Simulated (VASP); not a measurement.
Calculation: PBE GGA, VASP's PBE PAW potentials (set 64) (plane waves; VASP).

A VASP calculation is set up with these files.

File POSCAR:
```
C
1
    1.2336704860    -2.1367794642     0.0000000000
    1.2336704860     2.1367794642     0.0000000000
    0.0000000000     0.0000000000     7.9271403560
C
4
Direct
  1.0000000000   0.0000000000   0.2500000000
  0.0000000000   1.0000000000   0.7500000000
  0.3333330000   0.6666670000   0.2500000000
  0.6666670000   0.3333330000   0.7500000000
```

KPOINTS:
```
Automatic mesh
0
Gamma
10 10 3
0 0 0
```

**INCAR**
```
NELM = 100   # most electronic steps
LASPH = .TRUE.
LWAVE = .FALSE.
ISMEAR = 0   # Gaussian
LCHARG = .FALSE.
SIGMA = 0.05
IBRION = 2
ISIF = 3   # ions, shape and volume
ALGO = Normal   # blocked Davidson
ENCUT = 620
PREC = Accurate
NSW = 40   # most ionic steps
SYSTEM = C
EDIFFG = -0.02
GGA = PE
LREAL = .FALSE.   # projection in real space or not
EDIFF = 1E-6   # SCF stop (eV)
```

POTCAR, in this order: C (PBE.64 set). Program: vasp_std.

Output

OSZICAR:
```
       N       E                     dE             d eps       ncg     rms          rms(c)
DAV:   1     0.699323462864E+02    0.69932E+02   -0.89446E+03   672   0.138E+03
DAV:   2    -0.341891839270E+02   -0.10412E+03   -0.95022E+02  1000   0.251E+02
DAV:   3    -0.393000060755E+02   -0.51108E+01   -0.50628E+01   852   0.571E+01
DAV:   4    -0.393749195138E+02   -0.74913E-01   -0.74789E-01   844   0.816E+00
DAV:   5    -0.393767301120E+02   -0.18106E-02   -0.18103E-02   836   0.126E+00    0.887E+00
DAV:   6    -0.375351331482E+02    0.18416E+01   -0.17690E+00   788   0.923E+00    0.519E+00
DAV:   7    -0.369132487336E+02    0.62188E+00   -0.21299E+00   788   0.101E+01    0.140E+00
DAV:   8    -0.369249868100E+02   -0.11738E-01   -0.69368E-02   776   0.182E+00    0.133E-01
DAV:   9    -0.369249197098E+02    0.67100E-04   -0.13034E-03   828   0.297E-01    0.772E-02
DAV:  10    -0.369253152116E+02   -0.39550E-03   -0.56973E-04   816   0.202E-01    0.340E-02
DAV:  11    -0.369253150181E+02    0.19351E-06   -0.74476E-06   916   0.227E-02
   1 F= -.36925315E+02 E0= -.36925315E+02  d E =-.369253E+02
       N       E                     dE             d eps       ncg     rms          rms(c)
DAV:   1    -0.369252475982E+02    0.67613E-04   -0.77363E-03   756   0.886E-01    0.604E-02
DAV:   2    -0.369251930794E+02    0.54519E-04   -0.11208E-04   880   0.926E-02    0.404E-02
DAV:   3    -0.369251606093E+02    0.32470E-04   -0.61771E-05   836   0.595E-02    0.511E-03
DAV:   4    -0.369251603073E+02    0.30197E-06   -0.21332E-06   780   0.113E-02
   2 F= -.36925160E+02 E0= -.36925160E+02  d E =0.154711E-03
       N       E                     dE             d eps       ncg     rms          rms(c)
DAV:   1    -0.369254014660E+02   -0.24086E-03   -0.36339E-03   716   0.607E-01    0.401E-02
DAV:   2    -0.369253754579E+02    0.26008E-04   -0.51068E-05   864   0.630E-02    0.268E-02
DAV:   3    -0.369253566451E+02    0.18813E-04   -0.26212E-05   828   0.391E-02    0.328E-03
DAV:   4    -0.369253568562E+02   -0.21110E-06   -0.85540E-07   672   0.725E-03
   3 F= -.36925357E+02 E0= -.36925357E+02  d E =-.418381E-04
```

OUTCAR:
```
------------------------ aborting loop because EDIFF is reached ----------------------------------------
  FORCE on cell =-STRESS in cart. coord.  units (eV):
  Direction    XX          YY          ZZ          XY          YZ          ZX
  --------------------------------------------------------------------------------------
  Total        0.0044853      0.0044853      0.0144140     -0.0000000      0.0000000     -0.0000000
  in kB        0.1720703      0.1720702      0.5529639     -0.0000000      0.0000000     -0.0000000
  external PRESSURE =       0.2990348 kB  Pullay stress =       0.0000000 kB
  volume of cell :       41.76
      direct lattice vectors                 reciprocal lattice vectors
     1.233191763 -2.135950292  0.000000000     0.405451946 -0.234087845  0.000000000
     1.233191763  2.135950292  0.000000000     0.405451946  0.234087845  0.000000000
     0.000000000  0.000000000  7.927699539    -0.000000000  0.000000000  0.126139997
 POSITION                                       TOTAL-FORCE (eV/Angst)
 -----------------------------------------------------------------------------------
      0.00000      0.00000      1.98192         0.000000     -0.000000     -0.000000
      0.00000      0.00000      5.94577        -0.000000      0.000000     -0.000000
      1.23319      0.71198      1.98192         0.000000     -0.000000      0.000000
      1.23319     -0.71198      5.94577        -0.000000     -0.000000     -0.000000
 -----------------------------------------------------------------------------------
    total drift:                                0.000000     -0.000000      0.000000
  FREE ENERGIE OF THE ION-ELECTRON SYSTEM (eV)
  ---------------------------------------------------
  free  energy   TOTEN  =       -36.9253568562 eV

  energy  without entropy=      -36.9253568562  energy(sigma->0) =      -36.92535686

 reached required accuracy - stopping structural energy minimisation
```
(Selected blocks of OUTCAR.)

CONTCAR:
```
C
   1.00000000000000
     1.2331917629150333   -2.1359502920730682    0.0000000000000000
     1.2331917629150333    2.1359502920730682    0.0000000000000000
     0.0000000000000000    0.0000000000000000    7.9276995389488079
  C
     4
Direct
     0.0000000000000000    0.0000000000000000    0.2500000000000000
     0.0000000000000000    0.0000000000000000    0.7500000000000000
     0.3333330000000032    0.6666669999999968    0.2500000000000000
     0.6666669999999968    0.3333330000000032    0.7500000000000000
```

File OUTCAR:
```
 val. band max:        2.4849841700   @ k =   0.3000   0.3000   0.0000

 cond. band min:       4.2247684633   @ k =   0.3000   0.3000   0.0000


 Fermi energy:         2.7169535739

 k-point     1 :       0.0000    0.0000    0.0000
  band No.  band energies     occupation
      1     -16.2284      2.00000
      2     -16.1560      2.00000
      3      -4.6616      2.00000
      4      -3.8905      2.00000
      5       0.2787      2.00000
      6       0.2788      2.00000
      7       0.2817      2.00000
      8       0.2817      2.00000
      9       6.6436      0.00000
     10      10.6813      0.00000
     11      11.6238      0.00000
     12      11.6306      0.00000

 k-point     2 :       0.1000    0.0000    0.0000
  band No.  band energies     occupation
      1     -15.9918      2.00000
      2     -15.9206      2.00000
      3      -4.3760      2.00000
      4      -3.6140      2.00000
      5      -0.6410      2.00000
      6      -0.6343      2.00000
      7      -0.1955      2.00000
      8      -0.1902      2.00000
      9       6.9474      0.00000
     10      10.9523      0.00000
     11      11.6843      0.00000
     12      11.7199      0.00000

 k-point     3 :       0.2000    0.0000    0.0000
  band No.  band energies     occupation
      1     -15.2856      2.00000
      2     -15.2180      2.00000
      3      -3.5296      2.00000
      4      -2.8249      2.00000
      5      -2.8102      2.00000
      6      -2.7965      2.00000
      7      -1.2112      2.00000
      8      -1.2038      2.00000
      9       7.8592      0.00000
     10      11.5039      0.00000
     11      11.5808      0.00000
     12      11.6369      0.00000

 k-point     4 :       0.3000    0.0000    0.0000
  band No.  band energies     occupation
      1     -14.1231      2.00000
      2     -14.0614      2.00000
      3      -5.4438      2.00000
      4      -5.4194      2.00000
      5      -2.1991      2.00000
      6      -2.1905      2.00000
...
```

Without a dispersion term in the relaxation, distances and binding between the weakly bound layers, chains or molecules are unreliable, and so is what depends on them.

The compound is C in the graphite structure. This run relaxes it. The space between the printed band edges is no real gap: graphite is a semimetal whose bands meet near K (1/3, 1/3, 0), a point that the 10 × 10 × 3 mesh misses. Symmetry was kept, so distortions that lower it aren't found.
